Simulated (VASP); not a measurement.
Level of theory: LDA (Ceperley-Alder, Perdew-Zunger), VASP's LDA PAW potentials (set 64) (plane waves; VASP 6.6.1).

VASP ran on this input.

KPOINTS:
```
K-points
0
gamma
  7 7 5
```

File POSCAR:
```
PtS2
1.0
  3.5556340081   0.0000000000   0.0000000000
 -1.7778170041   3.0792694490   0.0000000000
  0.0000000000   0.0000000000   4.6236917712
Pt S
1 2
Cart
  3.5556340081   0.0000000000   0.0000000000
 -0.0000017779   2.0528473258   1.1884622989
  1.7778187819   1.0264221232   3.4352294723
```

INCAR:
```
EDIFF  =  1E-6   ! SCF stop (eV)
ISIF  =  3
PREC  =  Accurate
IBRION  =  2
LWAVE  =  .False.
SIGMA  =  0.05   ! width (eV)
ISMEAR  =  0   ! Gaussian
ALGO  =  Normal   ! blocked Davidson
EDIFFG  =  -0.02   ! ionic stop
LCHARG  =  .False.
LMAXMIX  =  6   ! l cut-off of mixed one-centre charges
ENCUT  =  480   ! plane-wave cut-off (eV)
SYSTEM  =  PtS2
LREAL  =  .False.
NELM  =  100
LASPH  =  .True.   ! aspherical one-centre terms
NSW  =  60   ! most ionic steps
```

POTCAR, in this order: Pt S (LDA.64 set). Program: vasp_std.

Output of the run:

**OSZICAR**
```
       N       E                     dE             d eps       ncg     rms          rms(c)
DAV:   1     0.106977092683E+03    0.10698E+03   -0.10174E+04   992   0.123E+03
DAV:   2    -0.146518787817E+02   -0.12163E+03   -0.11926E+03  1212   0.240E+02
DAV:   3    -0.194817917733E+02   -0.48299E+01   -0.47265E+01  1191   0.511E+01
DAV:   4    -0.195364753899E+02   -0.54684E-01   -0.54673E-01  1205   0.585E+00
DAV:   5    -0.195373532068E+02   -0.87782E-03   -0.87779E-03  1247   0.705E-01    0.195E+01
DAV:   6    -0.184791705935E+02    0.10582E+01   -0.75376E+00   995   0.281E+01    0.126E+01
DAV:   7    -0.182518293548E+02    0.22734E+00   -0.13512E+00   967   0.129E+01    0.583E+00
DAV:   8    -0.182158085275E+02    0.36021E-01   -0.84471E-02  1128   0.235E+00    0.127E+00
DAV:   9    -0.182109077201E+02    0.49008E-02   -0.11306E-02  1107   0.117E+00    0.245E-01
DAV:  10    -0.182109343072E+02   -0.26587E-04   -0.15828E-03  1191   0.309E-01    0.816E-02
DAV:  11    -0.182109368620E+02   -0.25548E-05   -0.53494E-05  1205   0.721E-02    0.417E-02
DAV:  12    -0.182109356616E+02    0.12004E-05   -0.63154E-06  1156   0.256E-02    0.996E-03
DAV:  13    -0.182109353708E+02    0.29082E-06   -0.12562E-06   557   0.102E-02
   1 F= -.18210935E+02 E0= -.18210857E+02  d E =-.182109E+02
       N       E                     dE             d eps       ncg     rms          rms(c)
DAV:   1    -0.182113848221E+02   -0.44916E-03   -0.45750E-02   967   0.144E+00    0.178E-01
DAV:   2    -0.182113399286E+02    0.44893E-04   -0.21029E-03  1212   0.357E-01    0.889E-02
DAV:   3    -0.182112705468E+02    0.69382E-04   -0.15849E-04  1088   0.100E-01    0.398E-02
DAV:   4    -0.182112618070E+02    0.87398E-05   -0.56259E-05  1184   0.690E-02    0.193E-02
DAV:   5    -0.182112607376E+02    0.10694E-05   -0.30932E-06   936   0.163E-02    0.102E-02
DAV:   6    -0.182112604587E+02    0.27889E-06   -0.89636E-07   522   0.688E-03
   2 F= -.18211260E+02 E0= -.18211136E+02  d E =-.325088E-03
       N       E                     dE             d eps       ncg     rms          rms(c)
DAV:   1    -0.182112770015E+02   -0.16264E-04   -0.20561E-03   974   0.304E-01    0.374E-02
DAV:   2    -0.182112752668E+02    0.17348E-05   -0.95841E-05  1205   0.761E-02    0.185E-02
DAV:   3    -0.182112722339E+02    0.30329E-05   -0.69644E-06  1086   0.211E-02    0.843E-03
DAV:   4    -0.182112718347E+02    0.39911E-06   -0.23652E-06   651   0.145E-02
   3 F= -.18211272E+02 E0= -.18211138E+02  d E =-.336464E-03
       N       E                     dE             d eps       ncg     rms          rms(c)
DAV:   1    -0.182115690432E+02   -0.29681E-03   -0.72226E-03   960   0.631E-01    0.868E-02
DAV:   2    -0.182114629590E+02    0.10608E-03   -0.69907E-04  1023   0.281E-01    0.505E-02
DAV:   3    -0.182114430758E+02    0.19883E-04   -0.39306E-05  1149   0.698E-02    0.195E-02
DAV:   4    -0.182114375969E+02    0.54788E-05   -0.40223E-05  1016   0.389E-02    0.961E-03
DAV:   5    -0.182114374048E+02    0.19208E-06   -0.20001E-06   851   0.106E-02
   4 F= -.18211437E+02 E0= -.18211287E+02  d E =-.165570E-03
       N       E                     dE             d eps       ncg     rms          rms(c)
DAV:   1    -0.182130758093E+02   -0.16382E-02   -0.65488E-02   960   0.190E+00    0.255E-01
DAV:   2    -0.182121245276E+02    0.95128E-03   -0.63279E-03  1016   0.846E-01    0.156E-01
DAV:   3    -0.182119448304E+02    0.17970E-03   -0.35714E-04  1149   0.210E-01    0.606E-02
DAV:   4    -0.182118957745E+02    0.49056E-04   -0.36104E-04  1009   0.117E-01    0.295E-02
DAV:   5    -0.182118942355E+02    0.15390E-05   -0.18580E-05  1121   0.319E-02    0.176E-02
DAV:   6    -0.182118942259E+02    0.96168E-08   -0.19580E-06   811   0.146E-02
   5 F= -.18211894E+02 E0= -.18211697E+02  d E =-.622391E-03
       N       E                     dE             d eps       ncg     rms          rms(c)
DAV:   1    -0.182173548890E+02   -0.54607E-02   -0.26270E-01   960   0.380E+00    0.509E-01
DAV:   2    -0.182135513243E+02    0.38036E-02   -0.25324E-02  1016   0.169E+00    0.311E-01
DAV:   3    -0.182128264928E+02    0.72483E-03   -0.14390E-03  1149   0.421E-01    0.121E-01
DAV:   4    -0.182126317120E+02    0.19478E-03   -0.14321E-03  1002   0.233E-01    0.586E-02
DAV:   5    -0.182126257831E+02    0.59289E-05   -0.73818E-05  1114   0.642E-02    0.350E-02
DAV:   6    -0.182126257579E+02    0.25232E-07   -0.83533E-06  1205   0.294E-02
   6 F= -.18212626E+02 E0= -.18212356E+02  d E =-.135392E-02
       N       E                     dE             d eps       ncg     rms          rms(c)
DAV:   1    -0.182322839348E+02   -0.19658E-01   -0.10580E+00   960   0.764E+00    0.101E+00
DAV:   2    -0.182167471608E+02    0.15537E-01   -0.10197E-01  1002   0.337E+00    0.596E-01
DAV:   3    -0.182139593196E+02    0.27878E-02   -0.55068E-03  1170   0.815E-01    0.234E-01
DAV:   4    -0.182132085723E+02    0.75075E-03   -0.54516E-03  1002   0.452E-01    0.113E-01
DAV:   5    -0.182131833181E+02    0.25254E-04   -0.27538E-04  1079   0.127E-01    0.709E-02
DAV:   6    -0.182131831897E+02    0.12841E-06   -0.30109E-05  1240   0.548E-02    0.362E-02
DAV:   7    -0.182131836215E+02   -0.43181E-06   -0.12922E-05  1163   0.309E-02    0.109E-02
DAV:   8    -0.182131833935E+02    0.22800E-06   -0.13945E-06   522   0.118E-02
   7 F= -.18213183E+02 E0= -.18212910E+02  d E =-.191156E-02
```

### OUTCAR
```
------------------------ aborting loop because EDIFF is reached ----------------------------------------
  FORCE on cell =-STRESS in cart. coord.  units (eV):
  Direction    XX          YY          ZZ          XY          YZ          ZX
  --------------------------------------------------------------------------------------
  Total       -0.0180239     -0.0180239     -0.0161589      0.0000000      0.0000000      0.0000000
  in kB       -0.5797160     -0.5797160     -0.5197315      0.0000000      0.0000000      0.0000000
  external PRESSURE =      -0.5597212 kB  Pullay stress =       0.0000000 kB
  volume of cell :       49.81
      direct lattice vectors                 reciprocal lattice vectors
     3.561858479 -0.000000000  0.000000000     0.280752311  0.162092419 -0.000000000
    -1.780929240  3.084660000 -0.000000000     0.000000000  0.324184837 -0.000000000
     0.000000000  0.000000000  4.533782523    -0.000000000 -0.000000000  0.220566380
 POSITION                                       TOTAL-FORCE (eV/Angst)
 -----------------------------------------------------------------------------------
     -1.78093      3.08466     -0.00000        -0.000000     -0.000000      0.000000
     -0.00000      2.05644      1.18832        -0.000000     -0.000000     -0.015293
      1.78093      1.02822      3.34546         0.000000      0.000000      0.015293
 -----------------------------------------------------------------------------------
    total drift:                               -0.000000      0.000000      0.000000
  FREE ENERGIE OF THE ION-ELECTRON SYSTEM (eV)
  ---------------------------------------------------
  free  energy   TOTEN  =       -18.2131833935 eV

  energy  without entropy=      -18.2126362593  energy(sigma->0) =      -18.21290983

 reached required accuracy - stopping structural energy minimisation
```
(Selected blocks of OUTCAR.)

**CONTCAR**
```
PtS2
   1.00000000000000
     3.5618584792768178   -0.0000000000001002    0.0000000000000000
    -1.7809292396885834    3.0846599995372048   -0.0000000000000000
     0.0000000000000000    0.0000000000000000    4.5337825225632020
  Pt              S
     1     2
Direct
     0.0000000000000000    1.0000000000000000    0.0000000000000000
     0.3333330000000032    0.6666669999999968    0.2621029695679180
     0.6666669999999968    0.3333330000000032    0.7378970304320821
```

File OUTCAR:
```
 val. band max:        8.3202413329   @ k =   0.0000   0.1429   0.2000

 cond. band min:       8.5709257654   @ k =   0.1429   0.1429   0.4000


 Fermi energy:         8.5214254451

 k-point     1 :       0.0000    0.0000    0.0000
  band No.  band energies     occupation
      1      -7.8202      2.00000
      2      -3.9963      2.00000
      3       0.4879      2.00000
      4       1.0529      2.00000
      5       1.0529      2.00000
      6       4.0258      2.00000
      7       4.0258      2.00000
      8       5.9086      2.00000
      9       6.7910      2.00000
     10       6.7910      2.00000
     11       8.6111      0.01119
     12       9.4856      0.00000
     13       9.4856      0.00000
     14      11.6518      0.00000
     15      13.4927      0.00000

 k-point     2 :       0.1429    0.0000    0.0000
  band No.  band energies     occupation
      1      -7.5563      2.00000
      2      -4.2178      2.00000
      3       0.7755      2.00000
      4       1.2256      2.00000
      5       1.3796      2.00000
      6       3.6124      2.00000
      7       3.8467      2.00000
      8       5.2464      2.00000
      9       6.5005      2.00000
     10       6.5993      2.00000
     11       7.7529      2.00000
     12       9.6564      0.00000
     13       9.7355      0.00000
     14      12.8778      0.00000
     15      14.3185      0.00000

 k-point     3 :       0.2857    0.0000    0.0000
  band No.  band energies     occupation
      1      -6.8405      2.00000
      2      -4.6895      2.00000
      3       1.4392      2.00000
      4       1.6236      2.00000
      5       1.8857      2.00000
      6       2.6043      2.00000
      7       3.6475      2.00000
      8       4.5317      2.00000
      9       5.9004      2.00000
     10       5.9877      2.00000
     11       6.5779      2.00000
     12       9.7250      0.00000
     13      10.2437      0.00000
     14      13.4274      0.00000
     15      15.3289      0.00000
...
```

Unless said otherwise, spin-orbit coupling is left out, though it shifts the bands of the heavy elements here.

The compound is PtS2 in the 1T layered structure. This run relaxes it. On this mesh it comes out metallic: band 11 is filled at most k-points but lies above the Fermi energy at Γ, so the printed band edges only mark the levels next to the Fermi energy and don't bound a gap. Symmetry was kept, so distortions that lower it aren't found. The start is the result of an earlier pass.
